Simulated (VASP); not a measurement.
# CoS (P-6m2) in VASP: further runs

One crystal, CoS, is run at these levels: HSE(alpha, omega), LDA; tasks: single point, relaxation of cell and atoms.

Everything below comes from runs of VASP 6.6.1. Logs are shortened: lines on timing, memory, paths and dates and some standing lists are left out, and cuts for length are marked.

### 1 The crystal as given

It takes space group P-6m2 (No. 187, hexagonal). Conventional cell: a = 3.456 Å, b = 3.456 Å, c = 3.372 Å, α = 90.00°, β = 90.00°, γ = 120.00°. Co (site symmetry -6m2) has 6 S at 2.61 Å as nearest neighbours. S (site symmetry -6m2) has 6 Co at 2.61 Å as nearest neighbours.

Measurements of this composition are mostly on another form, of space group No. 194.

### 2 Single point, HSE(alpha, omega), collinear spin, ferromagnetic start

POSCAR

```
CoS
1.0
    3.4555228400      0.0000000000      0.0000000000
   -1.7277614200      2.9925705600      0.0000000000
    0.0000000000      0.0000000000      3.3724190900
Co S
1 1
Direct
    0.0000000000      0.0000000000      0.0000000000
    0.6666666667      0.3333333333      0.5000000000
```

INCAR.step1

```
SYSTEM = CoS
PREC = Accurate
ENCUT = 520
EDIFF = 1E-5
ISMEAR = -1
SIGMA = 0.05
LREAL = .False.
LASPH = .True.
NELM = 120
ALGO = Normal
ISIF = 2
LWAVE = .True.
LCHARG = .False.
ISPIN = 2
MAGMOM = 2 0
LORBIT = 11
LMAXMIX = 4
GGA = PE
```

INCAR.step2

```
SYSTEM = CoS
PREC = Accurate
ENCUT = 520
EDIFF = 1E-7
ISMEAR = -1
SIGMA = 0.05
LREAL = .False.
LASPH = .True.
NELM = 120
ALGO = Normal
ISIF = 2
LWAVE = .False.
LCHARG = .False.
ISPIN = 2
MAGMOM = 2 0
LORBIT = 11
LMAXMIX = 4
GGA = PE
LHFCALC = .True.
HFSCREEN = 0.4
AEXX = 0.25
PRECFOCK = Fast
ISTART = 1
```

KPOINTS

```
Automatic mesh
0
Gamma
  5 5 4
  0 0 0
```

Potentials or basis: VASP PAW PBE potentials, release 64 (Co, S).

On the command line:

```sh
$ cat potpaw_PBE.64/Co/POTCAR potpaw_PBE.64/S/POTCAR > POTCAR
$ cp INCAR.step1 INCAR
$ mpirun -np 1 vasp_std > vasp.out
$ cp INCAR.step2 INCAR
$ mpirun -np 1 vasp_std > vasp.out
```

OUTCAR:

```text
SYSTEM = CoS
   PREC = Accurate
   ENCUT = 520
   EDIFF = 1E-7
   ISMEAR = -1
   LREAL = .False.
   LASPH = .True.
   NELM = 120
   ISIF = 2
   ISPIN = 2
   LORBIT = 11
   GGA = PE
   LHFCALC = .True.
   HFSCREEN = 0.4
   AEXX = 0.25
   PRECFOCK = Fast
   ISTART = 1

 ion  position               nearest neighbor table
   1  0.000  0.000  0.000-   2 2.61   2 2.61   2 2.61   2 2.61   2 2.61   2 2.61
   2  0.667  0.333  0.500-   1 2.61   1 2.61   1 2.61   1 2.61   1 2.61   1 2.61

  LATTYP: Found a hexagonal cell.
 ALAT       =     3.4555228400
 C/A-ratio  =     0.9759504556

  Lattice vectors:

 A1 = (   3.4555228400,   0.0000000000,   0.0000000000)
 A2 = (  -1.7277614200,   2.9925705600,   0.0000000000)
 A3 = (   0.0000000000,   0.0000000000,   3.3724190900)

Analysis of symmetry for initial positions (statically):
=====================================================================
 Subroutine PRICEL returns:
 Original cell was already a primitive cell.

 Routine SETGRP: Setting up the symmetry group for a
 hexagonal supercell.

 Subroutine GETGRP returns: Found 12 space group operations
 (whereof 12 operations were pure point group operations)
 out of a pool of 24 trial point group operations.

The static configuration has the point symmetry D_3h.

Analysis of symmetry for dynamics (positions and initial velocities):
=====================================================================
 Subroutine PRICEL returns:
 Original cell was already a primitive cell.

 Routine SETGRP: Setting up the symmetry group for a
 hexagonal supercell.

 Subroutine GETGRP returns: Found 12 space group operations
 (whereof 12 operations were pure point group operations)
 out of a pool of 24 trial point group operations.

The dynamic configuration has the point symmetry D_3h.

Analysis of structural, dynamic, and magnetic symmetry:
=====================================================================
 Subroutine PRICEL returns:
 Original cell was already a primitive cell.

 Routine SETGRP: Setting up the symmetry group for a
 hexagonal supercell.

 Subroutine GETGRP returns: Found 12 space group operations
 (whereof 12 operations were pure point group operations)
 out of a pool of 24 trial point group operations.

The overall configuration has the point symmetry D_3h.

 Subroutine INISYM returns: Found 12 space group operations
 (whereof 12 operations are pure point group operations),
 and found     1 'primitive' translations

----------------------------------------------------------------------------------------

                                     Primitive cell

  volume of cell :      34.8738

  direct lattice vectors                    reciprocal lattice vectors
     3.455522840  0.000000000  0.000000000     0.289391807  0.167080438  0.000000000
    -1.727761420  2.992570560  0.000000000     0.000000000  0.334160876  0.000000000
     0.000000000  0.000000000  3.372419090     0.000000000  0.000000000  0.296523052

  length of vectors
     3.455522840  3.455522838  3.372419090     0.334160876  0.334160876  0.296523052

  position of ions in fractional coordinates (direct lattice)
     0.000000000  0.000000000  0.000000000
     0.666666667  0.333333333  0.500000000

  ion indices of the primitive-cell ions
   primitive index   ion index
                 1           1
                 2           2

----------------------------------------------------------------------------------------

 KPOINTS: Automatic mesh

Automatic generation of k-mesh.
 Grid dimensions read from file:
 generate k-points for:    5    5    4

 Generating k-lattice:

  Cartesian coordinates                     Fractional coordinates (reciprocal lattice)
     0.057878361  0.033416088  0.000000000     0.200000000 -0.000000000  0.000000000
     0.000000000  0.066832175  0.000000000     0.000000000  0.200000000  0.000000000
     0.000000000  0.000000000  0.074130763     0.000000000  0.000000000  0.250000000

  Length of vectors
     0.066832175  0.066832175  0.074130763

  Shift w.r.t. Gamma in fractional coordinates (k-lattice)
     0.000000000  0.000000000  0.000000000

 Subroutine IBZKPT returns following result:
[... 38 lines left out ...]
   NELM   =    120;   NELMIN=  2; NELMDL=  0     # of ELM steps
   EDIFF  = 0.1E-06   stopping-criterion for ELM
   LREAL  =      F    real-space projection
   EDIFFG = 0.1E-05   stopping-criterion for IOM
   NSW    =      0    number of steps for IOM
   IBRION =     -1    ionic relax: 0-MD 1-quasi-New 2-CG
   NFREE  =      0    steps in history (QN), initial steepest desc. (CG)
   ISIF   =      2    stress and relaxation
   ISYM   =      3    0-nonsym 1-usesym 2-fastsym
   POTIM  = 0.5000    time-step for ionic-motion
   TEBEG  =    0.0;   TEEND  =   0.0 temperature during run
   PSTRESS=    0.0 pullay stress
   NELECT =      15.0000    total number of electrons
   NUPDOWN=      -1.0000    fix difference up-down
   EMIN   =  10.00;   EMAX   =-10.00  energy-range for DOS
   EFERMI =   0.00;   METHOD = LEGACY
   ISMEAR =    -1;   SIGMA  =   0.05  broadening in eV -4-tet -1-fermi 0-gaus
   EFERMI_NEDOS =   21; number of points for ismear=-14 and -15
   IALGO  =     38    algorithm
   IMIX   =      1    mixing-type and parameters
     AMIX     =   0.40;   BMIX     =  1.00
     AMIX_MAG =   1.60;   BMIX_MAG =  1.00
  volume/ion in A,a.u.               =      17.44       117.67
  Fermi-wavevector in a.u.,A,eV,Ry     =   1.235773  2.335272 20.777930  1.527135
  Thomas-Fermi vector in A             =   2.370409
   LORBIT       =     11    0 simple, 1 ext, 2 COOP (PROOUT), +10 PAW based schemes
   GGA     = PE    functional components
   LHFCALC =     T    Hartree Fock is set to
   PRECFOCK=fast      Normal, Fast or Accurate (Low or Medium for compatibility)
   ENCUT4O =  -1.0   cutoff for four orbital integrals eV
   NKREDX  =     1    reduce k-point grid by
   NKREDY  =     1    reduce k-point grid by
   NKREDZ  =     1    reduce k-point grid by
   AEXX    =    0.2500 exact exchange contribution
   HFSCREEN=    0.4000 screening length (either q_TF or 0.3 A-1)
   HFSCREENC=   0.4000 screening length for correlation (either q_TF or 0.3 A-1)
   ENCUTFOCK=  -1.0 apply spherical cutoff to Coloumb kernel
   IVDW    =     0    specifies the selected vdW correction
   LEPSILON=     F    determine dielectric tensor
   LRPA    =     F    only Hartree local field effects (RPA)
 spin polarized calculation
  energy-cutoff  :      520.00
  volume of cell :       34.87
 maximum number of plane-waves:       960
 NGX is ok and might be reduce to    28
  NGX = 16; NGY = 16; NGZ = 16

 number of electron      15.0000002 magnetization       2.6527515

 Free energy of the ion-electron system (eV)
  ---------------------------------------------------
  ext. energy  EPLUGINS =         0.00000000
  ---------------------------------------------------
  free energy    TOTEN  =       -13.49314996 eV

  energy without entropy =      -13.46992520  energy(sigma->0) =      -13.48153758

 E-fermi :   5.4661     XC(G=0):  -9.0205

 val. band max:        5.4191552627   @ k =   0.4000   0.0000   0.0000
 cond. band min:       5.4691468339   @ k =   0.4000   0.0000   0.2500
 fundamental gap:      0.0499915712
 Fermi energy:         5.4660841659

 spin component 1

 k-point     1 :       0.0000    0.0000    0.0000
  band No.  band energies     occupation
      1      -9.5723      1.00000
      2       0.4507      1.00000
      3       0.4507      1.00000
      4       0.5931      1.00000
      5       0.5931      1.00000
      6       0.8656      1.00000
      7       3.7167      1.00000
      8       5.2990      0.96581
      9       5.2990      0.96581
     10       7.8438      0.00000
     11      13.0963      0.00000
     12      14.0851      0.00000
[... 196 lines left out ...]
 k-point    15 :       0.4000    0.2000    0.5000
  band No.  band energies     occupation
      1      -7.4108      1.00000
      2      -0.7999      1.00000
      3      -0.3291      1.00000
      4       0.5098      1.00000
      5       1.1198      1.00000
      6       1.7099      1.00000
      7       1.7272      1.00000
      8       2.5919      1.00000
      9       4.3904      1.00000
     10       7.3098      0.00000
     11       9.8612      0.00000
     12      14.0421      0.00000
 Fermi energy:         5.4660841659

 spin component 2

 k-point     1 :       0.0000    0.0000    0.0000
  band No.  band energies     occupation
      1      -9.3172      1.00000
      2       2.2785      1.00000
      3       3.3366      1.00000
      4       3.3366      1.00000
      5       3.8437      1.00000
      6       6.9170      0.00000
      7       6.9170      0.00000
      8       7.7346      0.00000
      9       7.7346      0.00000
     10       8.2366      0.00000
     11      13.3144      0.00000
     12      14.5077      0.00000
[... 196 lines left out ...]
 k-point    15 :       0.4000    0.2000    0.5000
  band No.  band energies     occupation
      1      -7.0190      1.00000
      2       0.5082      1.00000
      3       1.1662      1.00000
      4       2.5178      1.00000
      5       3.3885      1.00000
      6       4.7879      1.00000
      7       5.8939      0.00019
      8       7.9376      0.00000
      9       8.1754      0.00000
     10       9.3722      0.00000
     11      10.2198      0.00000
     12      14.3888      0.00000

------------------------ aborting loop because EDIFF is reached ----------------------------------------

  FORCE on cell =-STRESS in cart. coord.  units (eV):
  Direction    XX          YY          ZZ          XY          YZ          ZX
  --------------------------------------------------------------------------------------
  -------------------------------------------------------------------------------------
  Total       -1.6519586     -1.6519586     -3.4844071      0.0000000      0.0000000      0.0000000
  in kB      -75.8944548    -75.8944547   -160.0809900      0.0000000      0.0000000      0.0000000
  external PRESSURE =    -103.9566332 kB  Pullay stress =       0.0000000 kB

 VOLUME and BASIS-vectors are now :
 -----------------------------------------------------------------------------
  energy-cutoff  :      520.00
  volume of cell :       34.87
      direct lattice vectors                 reciprocal lattice vectors
     3.455522840  0.000000000  0.000000000     0.289391807  0.167080438  0.000000000
    -1.727761420  2.992570560  0.000000000     0.000000000  0.334160876  0.000000000
     0.000000000  0.000000000  3.372419090     0.000000000  0.000000000  0.296523052

 POSITION                                       TOTAL-FORCE (eV/Angst)
 -----------------------------------------------------------------------------------
      0.00000      0.00000      0.00000        -0.000000      0.000000      0.000000
      1.72776      0.99752      1.68621         0.000000     -0.000000      0.000000
 -----------------------------------------------------------------------------------
    total drift:                               -0.000003      0.000003     -0.000001

  FREE ENERGIE OF THE ION-ELECTRON SYSTEM (eV)
  ---------------------------------------------------
  free  energy   TOTEN  =       -13.4931499641 eV

  energy  without entropy=      -13.4699252045  energy(sigma->0) =      -13.48153758

 total charge

# of ion       s       p       d       tot
------------------------------------------
    1        0.264   0.256   7.099   7.619
    2        1.338   2.342   0.000   3.680
--------------------------------------------------
tot          1.601   2.599   7.099  11.299

 magnetization (x)

# of ion       s       p       d       tot
------------------------------------------
    1        0.012   0.015   2.444   2.472
    2        0.024   0.113   0.000   0.137
--------------------------------------------------
tot          0.036   0.129   2.444   2.609
```

Wall time 14 min (1 thread of Intel Xeon Platinum 8488C (Sapphire Rapids), shared host); peak memory 0.28 GiB.

Results:

* Free energy: -13.4931 eV
* Pressure: -10.4 GPa
* Band gap on the k mesh: none (metal or under the smearing width)
* Net moment: 2.65 μB per cell
* Site moments: Co +2.47; S +0.14 μB
* Valence electrons inside the program's atomic spheres: Co 7.62; S 3.68

Levels at points of the mesh, in eV from the Fermi level:
Spin up:
| k point | band 7 | band 8 | band 9 | band 10 | band 11 | band 12 |
| --- | --- | --- | --- | --- | --- | --- |
| (0.00, 0.00, 0.00) | -1.75 | -0.17 | -0.17 | 2.38 | 7.63 | 8.62 |
| (0.00, 0.00, 0.50) | -3.62 | 0.18 | 0.18 | 6.68 | 7.82 | 11.00 |
Spin down:
```tsv
k point	band 4	band 5	band 6	band 7	band 8	band 9
(0.00, 0.00, 0.00)	-2.13	-1.62	1.45	1.45	2.27	2.27
(0.00, 0.00, 0.50)	-0.78	-0.78	-0.70	-0.70	2.89	2.89
```

Caveat: the k mesh is coarse (spacing up to 0.47 Å⁻¹), so the values aren't converged, least of all with exact exchange; the PAW data sets were made with another functional, which shifts forces and pressure a little; a cell with one magnetic atom can't hold antiferromagnetic order, which such compounds often take.

### 3 Single point, HSE(alpha, omega), collinear spin, ferromagnetic start

POSCAR is that of step 2.

INCAR.step1 is that of step 2.

Changes to INCAR.step2 since step 2:

```diff
@@ -19,3 +19,3 @@
 LHFCALC = .True.
-HFSCREEN = 0.4
+HFSCREEN = 0.6
 AEXX = 0.25
```

KPOINTS is that of step 2.

Potentials or basis: VASP PAW PBE potentials, release 64 (Co, S).

On the command line:

```sh
$ cat potpaw_PBE.64/Co/POTCAR potpaw_PBE.64/S/POTCAR > POTCAR
$ cp INCAR.step1 INCAR
$ mpirun -np 1 vasp_std > vasp.out
$ cp INCAR.step2 INCAR
$ mpirun -np 1 vasp_std > vasp.out
```

It took 14 min on 1 thread of Intel Xeon Platinum 8488C (Sapphire Rapids), shared host; peak memory 0.28 GiB.

Results (log left out):

| Item | Value |
| --- | --- |
| Free energy | -12.7753 eV |
| Pressure | -10.4 GPa |
| Band gap on the k mesh | none (metal or under the smearing width) |
| Net moment | 2.57 μB per cell |
| Site moments | Co +2.43; S +0.10 μB |
| Valence electrons inside the program's atomic spheres | Co 7.63; S 3.67 |

Stress tensor (GPa, compression positive):
```
 -7.78   0.00   0.00
  0.00  -7.78   0.00
  0.00   0.00 -15.73
```

Levels at points of the mesh, in eV from the Fermi level:
Spin up:
```
           k point  band 5  band 6  band 7  band 8  band 9  band 10  band 11  band 12
(0.00, 0.00, 0.00)   -4.53   -4.27   -1.71   -0.09   -0.09     2.18     7.43     8.40
(0.00, 0.00, 0.50)   -4.19   -4.19   -3.32    0.21    0.21     6.46     7.54    10.74
```
Spin down:
```
           k point  band 2  band 3  band 4  band 5  band 6  band 7  band 8  band 9  band 10  band 11
(0.00, 0.00, 0.00)   -2.90   -2.04   -2.04   -1.60    1.31    1.31    1.94    1.94     2.56     7.64
(0.00, 0.00, 0.50)   -6.67   -1.73   -0.79   -0.79   -0.72   -0.72    2.57    2.57     6.66     7.74
```

Caveat: the k mesh is coarse (spacing up to 0.47 Å⁻¹), so the values aren't converged, least of all with exact exchange; the PAW data sets were made with another functional, which shifts forces and pressure a little; a cell with one magnetic atom can't hold antiferromagnetic order, which such compounds often take.

### 4 Relaxation of cell and atoms, LDA, collinear spin, ferromagnetic start

INCAR

```
SYSTEM = CoS
ALGO = Fast
EDIFF = 1E-7
EDIFFG = -0.005
ENCUT = 600
IBRION = 2
ISIF = 3
ISMEAR = -1
ISPIN = 2
LASPH = .TRUE.
LCHARG = .FALSE.
LMAXMIX = 4
LORBIT = 11
LREAL = .FALSE.
LWAVE = .FALSE.
MAGMOM = 2 0
NELM = 120
NSW = 60
PREC = Accurate
PSTRESS = 0
SIGMA = 0.05
```

KPOINTS

```
k-points
0
G
  7 7 6
  0 0 0
```

POSCAR is that of step 3.

Potentials or basis: VASP PAW LDA potentials, release 64 (Co, S).

On the command line:

```sh
$ cat potpaw_LDA.64/Co/POTCAR potpaw_LDA.64/S/POTCAR > POTCAR
$ mpirun -np 1 vasp_std > vasp.out
```

Run time: 1.8 min. Hardware: 1 thread of AMD EPYC 9R45 (Zen 5), shared host; peak memory 0.15 GiB.

It converged, with:

- Free energy: -13.1941 eV
- Relaxed volume: 11.85 Å³/atom
- Relaxed cell: a = 3.104 Å, b = 3.104 Å, c = 2.842 Å, α = 90.00°, β = 90.00°, γ = 120.00°
- Space group after relaxing (to 0.05 Å): P-6m2 (No. 187)
- Energy gained by relaxing: 714.2 meV/atom
- Ionic steps: 8
- Pressure after relaxing: 0.0 GPa
- Band gap on the k mesh: none (metal or under the smearing width)
- Net moment: 0.35 μB per cell
- Site moments: Co +0.31; S +0.02 μB
- Valence electrons inside the program's atomic spheres: Co 8.45; S 3.65

Step by step:
```tsv
step	energy change (eV)	largest force (eV/Å)	pressure (GPa)	volume (Å³)
1	0.0000	0.0000	-24.89	34.87
2	-1.3713	0.0000	7.50	22.88
3	-1.4280	0.0000	-0.37	23.73
4	-1.4277	0.0000	1.03	23.53
5	-1.4281	0.0000	-0.71	23.79
6	-1.4283	0.0000	-0.09	23.70
7	-1.4284	0.0000	-0.07	23.70
8	-1.4284	0.0000	-0.04	23.71
```

Final structure:
```
Co S
1.0
     3.10381    0.00000    0.00000
    -1.55191    2.68798    0.00000
     0.00000    0.00000    2.84165
Co S
1 1
Cartesian
  0.0000 0.0000 0.0000
  1.5519 0.8960 1.4208
```

Levels at points of the mesh, in eV from the Fermi level:
Spin up:
```
           k point  band 6  band 7  band 8  band 9  band 10  band 11
(0.00, 0.00, 0.00)   -1.56   -1.56    1.24    1.24     4.81     7.42
(0.00, 0.00, 0.50)   -2.22   -0.53    1.00    1.00     7.69     9.41
```
Spin down:
```
           k point  band 3  band 4  band 5  band 6  band 7  band 8  band 9  band 10  band 11  band 12
(0.00, 0.00, 0.00)   -3.99   -3.27   -1.61   -1.22   -1.22    1.40    1.40     4.86     7.50     7.83
(0.00, 0.00, 0.50)   -3.41   -3.41   -2.00   -2.00   -0.31    1.14    1.14     7.73     9.45    11.72
```

Caveat: the volume moved by over 15 % at a fixed basis, so the end points are rough. With open d or f shells a metallic result of LDA can be an artefact of self-interaction; +U or a hybrid may open a gap.

### 5 Summary

```csv
task,level,potentials or basis,cell,k mesh,cutoff (eV),screening parameter,grid for exact exchange (PRECFOCK),mesh quality,gap on the mesh (eV),pressure (GPa),moment (μB)
single point,"HSE(alpha, omega)","VASP PAW PBE potentials, release 64 (Co, S)",as given,5 × 5 × 4,520,0.4,Fast,coarse,none,-10.4,2.65
single point,"HSE(alpha, omega)","VASP PAW PBE potentials, release 64 (Co, S)",as given,5 × 5 × 4,520,0.6,Fast,coarse,none,-10.4,2.57
relaxation of cell and atoms,LDA,"VASP PAW LDA potentials, release 64 (Co, S)",relaxed,7 × 7 × 6,600,-,-,not flagged,none,0.0,0.35
```

Alike in all rows: spin collinear, ferromagnetic start; smearing fermi-dirac 0.05 eV.

Caveats: some runs use coarse meshes; the PAW data sets were made with another functional, which shifts forces and pressure a little (some runs); a cell with one magnetic atom can't hold antiferromagnetic order, which such compounds often take (some runs); the volume moved by over 15 % at a fixed basis, so the end points are rough (some runs).

Absolute energies hang on the potentials; compare differences alone.
